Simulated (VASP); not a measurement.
Method: revPBE GGA, VASP's PBE PAW potentials (set 64) (plane waves; VASP).

VASP input:

### INCAR
```
! general
SYSTEM  = PbI2
PREC    = Accurate
ENCUT   = 520
LREAL   = .FALSE.
LASPH   = .TRUE.

! electronic loop
EDIFF   = 1E-7
NELM    = 100
ALGO    = Normal
LMAXMIX = 4

! smearing
ISMEAR  = 0
SIGMA   = 0.05

! functional
GGA     = RE

! ions
IBRION  = 2
NSW     = 30
ISIF    = 4
EDIFFG  = -0.01

! output
LWAVE   = .FALSE.
LCHARG  = .FALSE.
```

File POSCAR:
```
PbI2
1
    2.4083026944    -4.1713028082     0.0000000000
    2.4083026944     4.1713028082     0.0000000000
    0.0000000000     0.0000000000     9.1487000473
Pb I
1 2
Direct
  0.0000000000   0.0000000000   0.0000000000
  0.3333330000   0.6666670000   0.2034649358
  0.6666670000   0.3333330000   0.7965350642
```

### KPOINTS
```
Automatic mesh
0
Gamma
6 6 3
0 0 0
```

POTCAR, in this order: Pb_d I (PBE.64 set). Program: vasp_std.

The resulting files:

**OUTCAR**
```
 ion  position               nearest neighbor table
   1  0.000  0.000  0.000-   2 3.35   3 3.35   3 3.35   2 3.35   3 3.35   2 3.35
   2  0.333  0.667  0.203-   1 3.35   1 3.35   1 3.35
   3  0.667  0.333  0.797-   1 3.35   1 3.35   1 3.35
  LATTYP: Found a hexagonal cell.
 ALAT       =     4.8166055460
 C/A-ratio  =     1.8994081952
 Subroutine PRICEL returns:
 Original cell was already a primitive cell.
 Subroutine GETGRP returns: Found 12 space group operations
The static configuration has the point symmetry D_3d.
The dynamic configuration has the point symmetry D_3d.
 Subroutine INISYM returns: Found 12 space group operations
 Subroutine IBZKPT returns following result:
 Found     17 irreducible k-points:

 Following reciprocal coordinates:
            Coordinates               Weight
  0.000000  0.000000  0.000000      1.000000
  0.166667  0.000000  0.000000      6.000000
  0.333333 -0.000000  0.000000      6.000000
  0.500000 -0.000000  0.000000      3.000000
  0.166667  0.166667  0.000000      6.000000
  0.333333  0.166667  0.000000     12.000000
  0.333333  0.333333  0.000000      2.000000
  0.000000  0.000000  0.333333      2.000000
  0.166667  0.000000  0.333333      6.000000
  0.000000  0.166667  0.333333      6.000000
  0.333333 -0.000000  0.333333      6.000000
 -0.000000  0.333333  0.333333      6.000000
  0.500000 -0.000000  0.333333      6.000000
  0.166667  0.166667  0.333333     12.000000
  0.333333  0.166667  0.333333     12.000000
 -0.166667  0.500000  0.333333     12.000000
  0.333333  0.333333  0.333333      4.000000
   k-points           NKPTS =     17   k-points in BZ     NKDIM =     17   number of bands    NBANDS=     18
   number of dos      NEDOS =    301   number of ions     NIONS =      3
   total plane-waves  NPLWV =  90720
   dimension x,y,z NGX =    36 NGY =   36 NGZ =   70
   dimension x,y,z NGXF=    72 NGYF=   72 NGZF=  140
...
```

OSZICAR:
```
       N       E                     dE             d eps       ncg     rms          rms(c)
DAV:   1     0.229626433647E+03    0.22963E+03   -0.11007E+04   612   0.126E+03
DAV:   2     0.133851534749E+02   -0.21624E+03   -0.21288E+03   758   0.308E+02
DAV:   3    -0.764616948963E+01   -0.21031E+02   -0.20963E+02   780   0.103E+02
DAV:   4    -0.826785088737E+01   -0.62168E+00   -0.62139E+00   818   0.250E+01
DAV:   5    -0.827541992661E+01   -0.75690E-02   -0.75687E-02   792   0.246E+00    0.302E+00
DAV:   6    -0.797222045155E+01    0.30320E+00   -0.75061E-01   718   0.554E+00    0.207E+00
DAV:   7    -0.796353778861E+01    0.86827E-02   -0.29069E-01   738   0.263E+00    0.122E+00
DAV:   8    -0.797026894466E+01   -0.67312E-02   -0.37545E-02   630   0.178E+00    0.261E-01
DAV:   9    -0.797038525865E+01   -0.11631E-03   -0.69416E-03   658   0.615E-01    0.106E-01
DAV:  10    -0.797069102785E+01   -0.30577E-03   -0.10770E-03   638   0.249E-01    0.464E-02
DAV:  11    -0.797074735579E+01   -0.56328E-04   -0.27616E-04   660   0.933E-02    0.184E-02
DAV:  12    -0.797074258240E+01    0.47734E-05   -0.32025E-05   796   0.311E-02    0.809E-03
DAV:  13    -0.797074049350E+01    0.20889E-05   -0.12048E-05   630   0.195E-02    0.122E-02
DAV:  14    -0.797074035830E+01    0.13520E-06   -0.96516E-07   764   0.577E-03    0.591E-03
DAV:  15    -0.797074070875E+01   -0.35046E-06   -0.21223E-07   550   0.265E-03    0.238E-03
DAV:  16    -0.797074077470E+01   -0.65952E-07   -0.35951E-08   392   0.135E-03
   1 F= -.79707408E+01 E0= -.79707408E+01  d E =-.797074E+01
       N       E                     dE             d eps       ncg     rms          rms(c)
DAV:   1    -0.797210444540E+01   -0.13637E-02   -0.70308E-02   616   0.154E+00    0.127E-01
DAV:   2    -0.797220258040E+01   -0.98135E-04   -0.29788E-03   632   0.429E-01    0.533E-02
DAV:   3    -0.797213389056E+01    0.68690E-04   -0.11234E-04   772   0.110E-01    0.359E-02
DAV:   4    -0.797209342804E+01    0.40463E-04   -0.87410E-05   780   0.101E-01    0.112E-02
DAV:   5    -0.797209128473E+01    0.21433E-05   -0.13910E-05   716   0.268E-02    0.555E-03
DAV:   6    -0.797208968041E+01    0.16043E-05   -0.96463E-07   762   0.730E-03    0.363E-03
DAV:   7    -0.797208807182E+01    0.16086E-05   -0.14341E-06   712   0.737E-03    0.101E-03
DAV:   8    -0.797208799693E+01    0.74893E-07   -0.10273E-07   524   0.206E-03
   2 F= -.79720880E+01 E0= -.79720880E+01  d E =-.134722E-02
       N       E                     dE             d eps       ncg     rms          rms(c)
DAV:   1    -0.797538456854E+01   -0.32965E-02   -0.63186E-01   620   0.463E+00    0.384E-01
DAV:   2    -0.797628708800E+01   -0.90252E-03   -0.26869E-02   634   0.118E+00    0.160E-01
DAV:   3    -0.797566728047E+01    0.61981E-03   -0.97002E-04   710   0.277E-01    0.108E-01
DAV:   4    -0.797528873234E+01    0.37855E-03   -0.78041E-04   794   0.297E-01    0.330E-02
DAV:   5    -0.797527088400E+01    0.17848E-04   -0.12744E-04   736   0.861E-02    0.165E-02
DAV:   6    -0.797525561984E+01    0.15264E-04   -0.87930E-06   866   0.221E-02    0.106E-02
DAV:   7    -0.797524115666E+01    0.14463E-04   -0.12194E-05   714   0.215E-02    0.297E-03
DAV:   8    -0.797524012215E+01    0.10345E-05   -0.11476E-06   728   0.616E-03    0.338E-03
DAV:   9    -0.797523939672E+01    0.72542E-06   -0.69135E-07   564   0.527E-03    0.118E-03
DAV:  10    -0.797523932373E+01    0.72991E-07   -0.91488E-08   492   0.240E-03
   3 F= -.79752393E+01 E0= -.79752393E+01  d E =-.449855E-02
       N       E                     dE             d eps       ncg     rms          rms(c)
DAV:   1    -0.797771831588E+01   -0.24789E-02   -0.25235E+00   620   0.925E+00    0.785E-01
DAV:   2    -0.798157784027E+01   -0.38595E-02   -0.10913E-01   636   0.235E+00    0.320E-01
DAV:   3    -0.797913320296E+01    0.24446E-02   -0.38318E-03   686   0.508E-01    0.217E-01
DAV:   4    -0.797758411434E+01    0.15491E-02   -0.31927E-03   794   0.477E-01    0.658E-02
DAV:   5    -0.797751770422E+01    0.66410E-04   -0.44351E-04   694   0.158E-01    0.320E-02
DAV:   6    -0.797745099900E+01    0.66705E-04   -0.41782E-05   820   0.507E-02    0.205E-02
DAV:   7    -0.797739309650E+01    0.57902E-04   -0.43335E-05   706   0.440E-02    0.601E-03
DAV:   8    -0.797738536984E+01    0.77267E-05   -0.78879E-06   770   0.150E-02    0.704E-03
DAV:   9    -0.797738293741E+01    0.24324E-05   -0.24172E-06   708   0.940E-03    0.203E-03
DAV:  10    -0.797738277244E+01    0.16497E-06   -0.22491E-07   618   0.314E-03    0.592E-04
DAV:  11    -0.797738275990E+01    0.12546E-07   -0.25071E-08   366   0.125E-03
   4 F= -.79773828E+01 E0= -.79773828E+01  d E =-.664199E-02
       N       E                     dE             d eps       ncg     rms          rms(c)
DAV:   1    -0.797744014261E+01   -0.57370E-04   -0.44822E-02   612   0.123E+00    0.101E-01
DAV:   2    -0.797750649712E+01   -0.66355E-04   -0.19045E-03   648   0.327E-01    0.423E-02
DAV:   3    -0.797746152624E+01    0.44971E-04   -0.70635E-05   734   0.726E-02    0.285E-02
DAV:   4    -0.797743318461E+01    0.28342E-04   -0.55715E-05   742   0.651E-02    0.925E-03
DAV:   5    -0.797743064219E+01    0.25424E-05   -0.89133E-06   700   0.202E-02    0.469E-03
DAV:   6    -0.797742935408E+01    0.12881E-05   -0.67878E-07   748   0.614E-03    0.297E-03
DAV:   7    -0.797742806394E+01    0.12901E-05   -0.11728E-06   694   0.661E-03    0.839E-04
DAV:   8    -0.797742801985E+01    0.44091E-07   -0.71753E-08   506   0.170E-03
   5 F= -.79774280E+01 E0= -.79774280E+01  d E =-.668725E-02
       N       E                     dE             d eps       ncg     rms          rms(c)
DAV:   1    -0.798144709025E+01   -0.40190E-02   -0.21174E-01   620   0.347E+00    0.317E-01
DAV:   2    -0.797938609262E+01    0.20610E-02   -0.67919E-03   706   0.748E-01    0.174E-01
DAV:   3    -0.797819908348E+01    0.11870E-02   -0.16129E-03   694   0.352E-01    0.780E-02
DAV:   4    -0.797800004725E+01    0.19904E-03   -0.43041E-04   874   0.245E-01    0.152E-02
DAV:   5    -0.797796869173E+01    0.31356E-04   -0.52521E-05   794   0.583E-02    0.120E-02
DAV:   6    -0.797794047435E+01    0.28217E-04   -0.18044E-05   734   0.269E-02    0.396E-03
DAV:   7    -0.797793331050E+01    0.71639E-05   -0.50580E-06   758   0.119E-02    0.401E-03
DAV:   8    -0.797793175937E+01    0.15511E-05   -0.16583E-06   610   0.796E-03    0.577E-04
DAV:   9    -0.797793167277E+01    0.86597E-07   -0.12340E-07   592   0.321E-03
   6 F= -.79779317E+01 E0= -.79779317E+01  d E =-.503653E-03
       N       E                     dE             d eps       ncg     rms          rms(c)
DAV:   1    -0.798577543286E+01   -0.78437E-02   -0.45296E-01   620   0.504E+00    0.463E-01
DAV:   2    -0.798136409980E+01    0.44113E-02   -0.14655E-02   708   0.109E+00    0.255E-01
DAV:   3    -0.797882812026E+01    0.25360E-02   -0.34323E-03   696   0.450E-01    0.115E-01
DAV:   4    -0.797839452381E+01    0.43360E-03   -0.90112E-04   852   0.317E-01    0.222E-02
DAV:   5    -0.797833069467E+01    0.63829E-04   -0.10192E-04   804   0.844E-02    0.175E-02
DAV:   6    -0.797827098240E+01    0.59712E-04   -0.38813E-05   736   0.391E-02    0.581E-03
DAV:   7    -0.797825551012E+01    0.15472E-04   -0.10504E-05   766   0.178E-02    0.609E-03
DAV:   8    -0.797825184278E+01    0.36673E-05   -0.40329E-06   716   0.114E-02    0.778E-04
DAV:   9    -0.797825169842E+01    0.14436E-06   -0.22707E-07   674   0.336E-03    0.653E-04
DAV:  10    -0.797825169139E+01    0.70245E-08   -0.17099E-08   364   0.123E-03
   7 F= -.79782517E+01 E0= -.79782517E+01  d E =-.823672E-03
```

**OUTCAR**
```
------------------------ aborting loop because EDIFF is reached ----------------------------------------
  FORCE on cell =-STRESS in cart. coord.  units (eV):
  Direction    XX          YY          ZZ          XY          YZ          ZX
  --------------------------------------------------------------------------------------
  Total       -0.0093527     -0.0093527      0.0019395      0.0000000     -0.0000000      0.0000000
  in kB       -0.0815223     -0.0815223      0.0169056      0.0000000     -0.0000000      0.0000000
  external PRESSURE =      -0.0487130 kB  Pullay stress =       0.0000000 kB
  volume of cell :      183.81
      direct lattice vectors                 reciprocal lattice vectors
     2.382685048 -4.126931706 -0.000000000     0.209847290 -0.121155385  0.000000000
     2.382685048  4.126931706  0.000000000     0.209847290  0.121155385 -0.000000000
    -0.000000000  0.000000000  9.346483782    -0.000000000 -0.000000000  0.106992108
  FREE ENERGIE OF THE ION-ELECTRON SYSTEM (eV)
  ---------------------------------------------------
  free  energy   TOTEN  =        -7.9782516914 eV

  energy  without entropy=       -7.9782516914  energy(sigma->0) =       -7.97825169

 reached required accuracy - stopping structural energy minimisation
```
(Selected blocks of OUTCAR.)

File CONTCAR:
```
PbI2
   1.00000000000000
     2.3826850476056429   -4.1269317061955633   -0.0000000000000000
     2.3826850476056429    4.1269317061955633    0.0000000000000000
    -0.0000000000000000    0.0000000000000001    9.3464837821049631
  Pb              I
     1     2
Direct
     0.0000000000000000    0.0000000000000000    0.0000000000000000
     0.3333330000000032    0.6666669999999968    0.1976948635112575
     0.6666669999999968    0.3333330000000032    0.8023051364887427
```

Without a dispersion term in the relaxation, distances and binding between the weakly bound layers, chains or molecules are unreliable, and so is what depends on them.

The compound is PbI2 in the 1T layered structure. This cell is one point of a volume scan, at 1.03 of the reference volume. Symmetry was kept, so distortions that lower it aren't found.
